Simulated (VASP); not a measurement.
Output of a VASP run:

File OSZICAR:
```
       N       E                     dE             d eps       ncg     rms          rms(c)
DAV:   1     0.414085764411E+03    0.41409E+03   -0.29012E+04  1320   0.165E+03
DAV:   2     0.126598407330E+02   -0.40143E+03   -0.38923E+03  1480   0.371E+02
DAV:   3    -0.101175771648E+02   -0.22777E+02   -0.22572E+02  1487   0.884E+01
DAV:   4    -0.103879708833E+02   -0.27039E+00   -0.26999E+00  1434   0.103E+01
DAV:   5    -0.103908767979E+02   -0.29059E-02   -0.29004E-02  1523   0.100E+00    0.237E+01
DAV:   6    -0.644545265548E+01    0.39454E+01   -0.24576E+01  1614   0.380E+01    0.135E+01
DAV:   7    -0.622610618148E+01    0.21935E+00   -0.22091E+00  1415   0.124E+01    0.981E+00
DAV:   8    -0.634201778605E+01   -0.11591E+00   -0.15546E+00  1481   0.673E+00    0.418E+00
DAV:   9    -0.620788608752E+01    0.13413E+00   -0.37552E-01  1691   0.397E+00    0.120E+00
DAV:  10    -0.620388200959E+01    0.40041E-02   -0.57836E-02  1352   0.136E+00    0.164E-01
DAV:  11    -0.620404238202E+01   -0.16037E-03   -0.87507E-04  1592   0.174E-01    0.124E-01
DAV:  12    -0.620410070416E+01   -0.58322E-04   -0.11974E-04  1509   0.978E-02    0.672E-02
DAV:  13    -0.620407305628E+01    0.27648E-04   -0.12101E-04  1846   0.896E-02    0.111E-02
DAV:  14    -0.620407476806E+01   -0.17118E-05   -0.16197E-05  1340   0.251E-02    0.103E-02
DAV:  15    -0.620407426798E+01    0.50008E-06   -0.18077E-06  1343   0.817E-03    0.160E-03
DAV:  16    -0.620407423712E+01    0.30866E-07   -0.62091E-08   797   0.203E-03
   1 F= -.62040742E+01 E0= -.62042562E+01  d E =0.545901E-03
```

**OUTCAR**
```
------------------------ aborting loop because EDIFF is reached ----------------------------------------
  FORCE on cell =-STRESS in cart. coord.  units (eV):
  Direction    XX          YY          ZZ          XY          YZ          ZX
  --------------------------------------------------------------------------------------
  Total        3.6935954      3.6935954      3.6935954     -0.0000000     -0.0000000      0.0000000
  in kB       58.7467942     58.7467942     58.7467942     -0.0000000     -0.0000000      0.0000000
  external PRESSURE =      58.7467942 kB  Pullay stress =       0.0000000 kB
  volume of cell :      100.73
      direct lattice vectors                 reciprocal lattice vectors
     4.652916325  0.000000000  0.000000000     0.214918973  0.000000000  0.000000000
     0.000000000  4.652916325  0.000000000     0.000000000  0.214918973  0.000000000
     0.000000000  0.000000000  4.652916325     0.000000000  0.000000000  0.214918973
  FREE ENERGIE OF THE ION-ELECTRON SYSTEM (eV)
  ---------------------------------------------------
  free  energy   TOTEN  =        -6.2040742371 eV

  energy  without entropy=       -6.2046201376  energy(sigma->0) =       -6.20425620
```
(Selected blocks of OUTCAR.)

File POSCAR:
```
Ag2O
1
    4.6529163247     0.0000000000     0.0000000000
    0.0000000000     4.6529163247     0.0000000000
    0.0000000000     0.0000000000     4.6529163247
Ag O
4 2
Direct
  0.7500000000   0.2500000000   0.7500000000
  0.2500000000   0.7500000000   0.7500000000
  0.7500000000   0.7500000000   0.2500000000
  0.2500000000   0.2500000000   0.2500000000
  0.0000000000   0.0000000000   0.0000000000
  0.5000000000   0.5000000000   0.5000000000
```

### Question
Reconstruct the remaining input files.

### Answer
Several could match; the one computed here: the input of the run itself, optB86b-vdW, plane waves, VASP's PBE PAW potentials (set 64).

KPOINTS:
```
Automatic mesh
0
Gamma
7 7 7
0 0 0
```

**INCAR**
```
! general
SYSTEM   = Ag2O
PREC     = Accurate
ENCUT    = 520
LREAL    = .False.   ! projection in real space or not
LASPH    = .True.   ! aspherical one-centre terms

! electronic loop
EDIFF    = 1E-7   ! SCF stop (eV)
NELM     = 100   ! most electronic steps
ALGO     = Normal   ! blocked Davidson
LMAXMIX  = 4   ! l cut-off of mixed one-centre charges

! smearing
ISMEAR   = 1   ! Methfessel-Paxton
SIGMA    = 0.1

! functional
GGA      = MK
LUSE_VDW = .True.
AGGAC    = 0.0
PARAM1   = 0.1234
PARAM2   = 1.0

! ions
ISIF     = 2   ! forces and stress, cell fixed

! output
LWAVE    = .False.
LCHARG   = .False.
```

POTCAR, in this order: Ag O (PBE.64 set). Program: vasp_std.

The compound is Ag2O in the cuprite structure. This cell is one point of a volume scan, at 0.94 of the reference volume.
